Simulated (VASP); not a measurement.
# KYbS2 (P1) in VASP: single point with PBE+U

Aim: the single point of KYbS2 with PBE+U.

All numbers are computed with VASP 6.6.1; they aren't measurements. Logs are shortened: lines on timing, memory, paths and dates and some standing lists are left out, and cuts for length are marked.

## Step 1: The crystal as given

The typed cell holds 4 atoms: a = 3.965 Å, b = 3.928 Å, c = 7.627 Å, α = 105.76°, β = 90.73°, γ = 120.78°.

The cell was built by a generator and needn't be a form met in nature.

## Step 2: Single point, PBE+U

Contents of INCAR:

```
PREC = Accurate
ENCUT = 520
EDIFF = 1E-6
ISMEAR = 1
SIGMA = 0.013
LREAL = False
LASPH = True
NELM = 150
ALGO = Normal
ISIF = 2
LWAVE = False
LCHARG = True
LMAXMIX = 6
LDAU = True
LDAUTYPE = 2
LDAUL = 3 -1 -1
LDAUU = 3.28 0 0
LDAUJ = 0 0 0
LDAUPRINT = 1
GGA = PE
LELF = True
LVHAR = True
NBANDS = 30
```

Contents of KPOINTS:

```
Automatic mesh
0
Gamma
  5 6 3
  0.5 0 0.5
```

Contents of POSCAR:

```
KYbS2
1.0
    3.9645060000     -0.0165460000     -0.0320740000
   -1.9965820000      3.3831020000     -0.0354520000
   -0.0486260000     -2.3577250000      7.2537740000
Yb K S
1 1 2
Direct
    0.5119490000      0.0150990000      0.5023190000
    0.9585720000      0.9882530000      0.0066220000
    0.2519460000      0.4533520000      0.7065770000
    0.7190650000      0.5220170000      0.3112650000
```

Potentials or basis: VASP PAW PBE potentials, release 64 (Yb, K_sv, S).

Command:

```console
cat potpaw_PBE.64/Yb/POTCAR potpaw_PBE.64/K_sv/POTCAR potpaw_PBE.64/S/POTCAR > POTCAR
mpirun -np 1 vasp_std > vasp.out
```

OUTCAR:

```text
PREC = Accurate
   ENCUT = 520
   EDIFF = 1E-6
   ISMEAR = 1
   LREAL = False
   LASPH = True
   NELM = 150
   ISIF = 2
   GGA = PE

 ion  position               nearest neighbor table
   1  0.512  0.015  0.502-   4 2.58   4 2.59   3 2.62   3 2.69   4 2.81   3 2.82
   2  0.959  0.988  0.007-   3 2.95   4 3.10   3 3.18   4 3.19   4 3.20
   3  0.252  0.453  0.707-   1 2.62   1 2.69   1 2.82   2 2.95   2 3.18
   4  0.719  0.522  0.311-   1 2.58   1 2.59   1 2.81   2 3.10   2 3.19   2 3.20

  LATTYP: Found a triclinic cell.
 ALAT       =     3.9646702682
 B/A-ratio  =     0.9908724688
 C/A-ratio  =     1.8932817206
 COS(alpha) =     0.0228507082
 COS(beta)  =     0.2473771693
 COS(gamma) =     0.5117322825

  Lattice vectors:

 A1 = (  -3.9645060000,   0.0165460000,   0.0320740000)
 A2 = (  -1.9965820000,   3.3831020000,  -0.0354520000)
 A3 = (  -1.9192980000,  -1.0088310000,  -7.1862480000)

Analysis of symmetry for initial positions (statically):
=====================================================================
 Subroutine PRICEL returns:
 Original cell was already a primitive cell.

 Routine SETGRP: Setting up the symmetry group for a
 triclinic supercell.

 Subroutine GETGRP returns: Found  1 space group operations
 (whereof  1 operations were pure point group operations)
 out of a pool of  2 trial point group operations.

The static configuration has the point symmetry C_1 .

Analysis of symmetry for dynamics (positions and initial velocities):
=====================================================================
 Subroutine PRICEL returns:
 Original cell was already a primitive cell.

 Routine SETGRP: Setting up the symmetry group for a
 triclinic supercell.

 Subroutine GETGRP returns: Found  1 space group operations
 (whereof  1 operations were pure point group operations)
 out of a pool of  2 trial point group operations.

The dynamic configuration has the point symmetry C_1 .

 Subroutine INISYM returns: Found  1 space group operations
 (whereof  1 operations are pure point group operations),
 and found     1 'primitive' translations

----------------------------------------------------------------------------------------

                                     Primitive cell

  volume of cell :      96.5627

  direct lattice vectors                    reciprocal lattice vectors
     3.964506000 -0.016546000 -0.032074000     0.253272450  0.150000763  0.050453209
    -1.996582000  3.383102000 -0.035452000     0.002026068  0.297796886  0.096807770
    -0.048626000 -2.357725000  7.253774000     0.001129797  0.002118707  0.138555497

  length of vectors
     3.964670268  3.928482617  7.627481164     0.298651451  0.313143473  0.138576301

  position of ions in fractional coordinates (direct lattice)
     0.511949000  0.015099000  0.502319000
     0.958572000  0.988253000  0.006622000
     0.251946000  0.453352000  0.706577000
     0.719065000  0.522017000  0.311265000

  ion indices of the primitive-cell ions
   primitive index   ion index
                 1           1
                 2           2
                 3           3
                 4           4

----------------------------------------------------------------------------------------

 KPOINTS: Automatic mesh

Automatic generation of k-mesh.
 Grid dimensions read from file:
 generate k-points for:    5    6    3

 Generating k-lattice:

  Cartesian coordinates                     Fractional coordinates (reciprocal lattice)
     0.050654490  0.030000153  0.010090642     0.200000000  0.000000000 -0.000000000
     0.000337678  0.049632814  0.016134628    -0.000000000  0.166666667  0.000000000
     0.000376599  0.000706236  0.046185166     0.000000000  0.000000000  0.333333333

  Length of vectors
     0.059730290  0.052190579  0.046192100

[... 40 lines left out ...]
   ions per type =               1   1   2
   NGX,Y,Z   is equivalent  to a cutoff of  12.58, 12.70, 13.08 a.u.
   NGXF,Y,Z  is equivalent  to a cutoff of  25.16, 25.39, 26.15 a.u.
 SYSTEM =  unknown system
   PREC   = accura    normal or accurate (medium, high low for compatibility)
   ISTART =      0    job   : 0-new  1-cont  2-samecut
   ICHARG =      2    charge: 1-file 2-atom 10-const
   ISPIN  =      1    spin polarized calculation?
   LNONCOLLINEAR =      F non collinear calculations
   LSORBIT =      F    spin-orbit coupling
   LASPH  =      T    aspherical Exc in radial PAW
   ENCUT  =  520.0 eV  38.22 Ry    6.18 a.u.   7.37  7.30 14.18*2*pi/ulx,y,z
   NELM   =    150;   NELMIN=  2; NELMDL= -5     # of ELM steps
   EDIFF  = 0.1E-05   stopping-criterion for ELM
   LREAL  =      F    real-space projection
[... 7 lines left out ...]
   TEBEG  =    0.0;   TEEND  =   0.0 temperature during run
   PSTRESS=    0.0 pullay stress
   NELECT =      45.0000    total number of electrons
   NUPDOWN=      -1.0000    fix difference up-down
   EMIN   =  10.00;   EMAX   =-10.00  energy-range for DOS
   EFERMI =   0.00;   METHOD = LEGACY
   ISMEAR =     1;   SIGMA  =   0.01  broadening in eV -4-tet -1-fermi 0-gaus
   EFERMI_NEDOS =   21; number of points for ismear=-14 and -15
   IALGO  =     38    algorithm
   IMIX   =      4    mixing-type and parameters
     AMIX     =   0.40;   BMIX     =  1.00
     AMIX_MAG =   1.60;   BMIX_MAG =  1.00
  volume/ion in A,a.u.               =      24.14       162.91
  Fermi-wavevector in a.u.,A,eV,Ry     =   1.269236  2.398509 21.918458  1.610961
  Thomas-Fermi vector in A             =   2.402289
   LORBIT       =      0    0 simple, 1 ext, 2 COOP (PROOUT), +10 PAW based schemes
 LDA+U is selected, type is set to LDAUTYPE =  2
   angular momentum for each species LDAUL =     3   -1   -1
   U (eV)           for each species LDAUU =   3.3  0.0  0.0
   J (eV)           for each species LDAUJ =   0.0  0.0  0.0
   GGA     = PE    functional components
   LHFCALC =     F    Hartree Fock is set to
   AEXX    =    0.0000 exact exchange contribution
   IVDW    =     0    specifies the selected vdW correction
   LEPSILON=     F    determine dielectric tensor
   LRPA    =     F    only Hartree local field effects (RPA)
 non-spin polarized calculation
 Methfessel and Paxton  Order N= 1 SIGMA  =   0.01
  energy-cutoff  :      520.00
  volume of cell :       96.56
 maximum number of plane-waves:      2620
 NGX is ok and might be reduce to    30
   NGX = 15   NGY = 15   NGZ = 29

atom =   1  type =  1  l = 3

 onsite density matrix

spin component  1

  0.9171  0.0234 -0.0034  0.0736  0.0131 -0.0042  0.0007
  0.0234  0.9588 -0.0012 -0.0236 -0.0119 -0.0095 -0.0030
 -0.0034 -0.0012  0.9899  0.0033 -0.0008 -0.0086 -0.0006
  0.0736 -0.0236  0.0033  0.9211 -0.0131  0.0039 -0.0008
  0.0131 -0.0119 -0.0008 -0.0131  0.9893 -0.0014 -0.0007
 -0.0042 -0.0095 -0.0086  0.0039 -0.0014  0.9656 -0.0032
  0.0007 -0.0030 -0.0006 -0.0008 -0.0007 -0.0032  0.9945

spin component  2

  0.9171  0.0234 -0.0034  0.0736  0.0131 -0.0042  0.0007
  0.0234  0.9588 -0.0012 -0.0236 -0.0119 -0.0095 -0.0030
 -0.0034 -0.0012  0.9899  0.0033 -0.0008 -0.0086 -0.0006
  0.0736 -0.0236  0.0033  0.9211 -0.0131  0.0039 -0.0008
  0.0131 -0.0119 -0.0008 -0.0131  0.9893 -0.0014 -0.0007
 -0.0042 -0.0095 -0.0086  0.0039 -0.0014  0.9656 -0.0032
  0.0007 -0.0030 -0.0006 -0.0008 -0.0007 -0.0032  0.9945

 occupancies and eigenvectors

  o =  0.8334  v = -0.6833  0.2637 -0.0272  0.6667  0.1334 -0.0224  0.0112  0.0000  0.0000  0.0000  0.0000  0.0000  0.0000  0.0000      0.0000  0.0000  0.0000  0.0000  0.0000  0.0000  0.0000  0.0000  0.0000  0.0000  0.0000  0.0000  0.0000  0.0000
  o =  0.8334  v =  0.0000  0.0000  0.0000  0.0000  0.0000  0.0000  0.0000 -0.6833  0.2637 -0.0272  0.6667  0.1334 -0.0224  0.0112      0.0000  0.0000  0.0000  0.0000  0.0000  0.0000  0.0000  0.0000  0.0000  0.0000  0.0000  0.0000  0.0000  0.0000
  o =  0.9529  v =  0.1301  0.6122  0.2137 -0.1074  0.1493  0.7203  0.0997  0.0000  0.0000  0.0000  0.0000  0.0000  0.0000  0.0000      0.0000  0.0000  0.0000  0.0000  0.0000  0.0000  0.0000  0.0000  0.0000  0.0000  0.0000  0.0000  0.0000  0.0000
  o =  0.9529  v =  0.0000  0.0000  0.0000  0.0000  0.0000  0.0000  0.0000  0.1301  0.6122  0.2137 -0.1074  0.1493  0.7203  0.0997      0.0000  0.0000  0.0000  0.0000  0.0000  0.0000  0.0000  0.0000  0.0000  0.0000  0.0000  0.0000  0.0000  0.0000
  o =  0.9758  v =  0.1861  0.6889 -0.2214 -0.1510  0.1984 -0.6160 -0.0075  0.0000  0.0000  0.0000  0.0000  0.0000  0.0000  0.0000      0.0000  0.0000  0.0000  0.0000  0.0000  0.0000  0.0000  0.0000  0.0000  0.0000  0.0000  0.0000  0.0000  0.0000
  o =  0.9758  v =  0.0000  0.0000  0.0000  0.0000  0.0000  0.0000  0.0000  0.1861  0.6889 -0.2214 -0.1510  0.1984 -0.6160 -0.0075      0.0000  0.0000  0.0000  0.0000  0.0000  0.0000  0.0000  0.0000  0.0000  0.0000  0.0000  0.0000  0.0000  0.0000
  o =  0.9921  v =  0.0000  0.0000  0.0000  0.0000  0.0000  0.0000  0.0000 -0.0042  0.1054 -0.8197  0.0256 -0.4934  0.2447  0.1137      0.0000  0.0000  0.0000  0.0000  0.0000  0.0000  0.0000  0.0000  0.0000  0.0000  0.0000  0.0000  0.0000  0.0000
  o =  0.9921  v = -0.0042  0.1054 -0.8197  0.0256 -0.4934  0.2447  0.1137  0.0000  0.0000  0.0000  0.0000  0.0000  0.0000  0.0000      0.0000  0.0000  0.0000  0.0000  0.0000  0.0000  0.0000  0.0000  0.0000  0.0000  0.0000  0.0000  0.0000  0.0000
  o =  0.9928  v = -0.6939  0.0407  0.0134 -0.7170 -0.0502 -0.0093 -0.0031  0.0000  0.0000  0.0000  0.0000  0.0000  0.0000  0.0000      0.0000  0.0000  0.0000  0.0000  0.0000  0.0000  0.0000  0.0000  0.0000  0.0000  0.0000  0.0000  0.0000  0.0000
  o =  0.9928  v =  0.0000  0.0000  0.0000  0.0000  0.0000  0.0000  0.0000 -0.6939  0.0407  0.0134 -0.7170 -0.0502 -0.0093 -0.0031      0.0000  0.0000  0.0000  0.0000  0.0000  0.0000  0.0000  0.0000  0.0000  0.0000  0.0000  0.0000  0.0000  0.0000
  o =  0.9944  v =  0.0024  0.2531  0.4748  0.0807 -0.8211 -0.1708 -0.0251  0.0000  0.0000  0.0000  0.0000  0.0000  0.0000  0.0000      0.0000  0.0000  0.0000  0.0000  0.0000  0.0000  0.0000  0.0000  0.0000  0.0000  0.0000  0.0000  0.0000  0.0000
  o =  0.9944  v =  0.0000  0.0000  0.0000  0.0000  0.0000  0.0000  0.0000  0.0024  0.2531  0.4748  0.0807 -0.8211 -0.1708 -0.0251      0.0000  0.0000  0.0000  0.0000  0.0000  0.0000  0.0000  0.0000  0.0000  0.0000  0.0000  0.0000  0.0000  0.0000
  o =  0.9950  v =  0.0056  0.0651 -0.0835  0.0010 -0.0207  0.1097 -0.9881  0.0000  0.0000  0.0000  0.0000  0.0000  0.0000  0.0000      0.0000  0.0000  0.0000  0.0000  0.0000  0.0000  0.0000  0.0000  0.0000  0.0000  0.0000  0.0000  0.0000  0.0000
  o =  0.9950  v =  0.0000  0.0000  0.0000  0.0000  0.0000  0.0000  0.0000  0.0056  0.0651 -0.0835  0.0010 -0.0207  0.1097 -0.9881      0.0000  0.0000  0.0000  0.0000  0.0000  0.0000  0.0000  0.0000  0.0000  0.0000  0.0000  0.0000  0.0000  0.0000

 number of electron      45.0000002 magnetization

 Free energy of the ion-electron system (eV)
  ---------------------------------------------------
  ext. energy  EPLUGINS =         0.00000000
  ---------------------------------------------------
  free energy    TOTEN  =       -18.11279299 eV

  energy without entropy =      -18.11268066  energy(sigma->0) =      -18.11275555

 E-fermi :   1.7160     XC(G=0):  -9.3415

 val. band max:        1.7129879407   @ k =   0.1000   0.0000   0.5000
 cond. band min:       1.7229497713   @ k =   0.3000   0.0000   0.5000
 fundamental gap:      0.0099618306
 Fermi energy:         1.7159697619

 k-point     1 :       0.1000    0.0000    0.1667
  band No.  band energies     occupation
      1     -48.3164      2.00000
      2     -27.3753      2.00000
      3     -20.6741      2.00000
      4     -20.5748      2.00000
      5     -20.5079      2.00000
      6     -11.1247      2.00000
[... 781 lines left out ...]
     29       9.1863      0.00000
     30       9.8392      0.00000

 [... further k-points ...]

------------------------ aborting loop because EDIFF is reached ----------------------------------------

  FORCE on cell =-STRESS in cart. coord.  units (eV):
  Direction    XX          YY          ZZ          XY          YZ          ZX
  --------------------------------------------------------------------------------------
  -------------------------------------------------------------------------------------
  Total        2.7711667      2.8543630      2.3564050     -0.3356993      0.6094636     -0.5459379
  in kB       45.9794575     47.3598574     39.0976926     -5.5699549     10.1122765     -9.0582530
  external PRESSURE =      44.1456692 kB  Pullay stress =       0.0000000 kB

 VOLUME and BASIS-vectors are now :
 -----------------------------------------------------------------------------
  energy-cutoff  :      520.00
  volume of cell :       96.56
      direct lattice vectors                 reciprocal lattice vectors
     3.964506000 -0.016546000 -0.032074000     0.253272450  0.150000763  0.050453209
    -1.996582000  3.383102000 -0.035452000     0.002026068  0.297796886  0.096807770
    -0.048626000 -2.357725000  7.253774000     0.001129797  0.002118707  0.138555497

 POSITION                                       TOTAL-FORCE (eV/Angst)
 -----------------------------------------------------------------------------------
      1.97505     -1.14172      3.62675        -0.315177     -0.653789      0.515945
      1.82681      3.31189     -0.01775         0.199890      0.063250      0.087287
      0.05933     -0.13635      5.10120        -0.531104      0.329155      0.143020
      1.79335      1.02026      2.21628         0.646391      0.261384     -0.746251
 -----------------------------------------------------------------------------------
    total drift:                                0.000003      0.001273      0.000006

  FREE ENERGIE OF THE ION-ELECTRON SYSTEM (eV)
  ---------------------------------------------------
  free  energy   TOTEN  =       -18.1127929879 eV

  energy  without entropy=      -18.1126806643  energy(sigma->0) =      -18.11275555
```

Run time: 5.2 min. Hardware: 1 thread of Intel Xeon Platinum 8488C (Sapphire Rapids), shared host; peak memory 0.31 GiB.

What came out:

```
Free energy            : -18.1128 eV
Pressure               : 4.4 GPa
Largest force          : 1.021 eV/Å
Band gap on the k mesh : none (metal or under the smearing width)
```

Forces on the atoms (eV/Å):
```
Yb  -0.315 -0.654  0.516
K    0.200  0.063  0.087
S   -0.531  0.329  0.143
S    0.646  0.261 -0.746
```

Eigenvalues of the final occupation matrices:
```tsv
site	spin	trace	eigenvalues
site 1 f	1	6.74	0.83 0.95 0.98 0.99 0.99 0.99 0.99
site 1 f	2	6.74	0.83 0.95 0.98 0.99 0.99 0.99 0.99
```

Caveat: the k mesh is coarse (spacing up to 0.38 Å⁻¹), so the values aren't converged; U without spin polarisation on a metal has little footing; forces of over 1 eV/Å show positions far from the minimum, so gaps and moduli don't describe the material at rest. The run has no spin-orbit coupling, so splittings on Yb are missing.
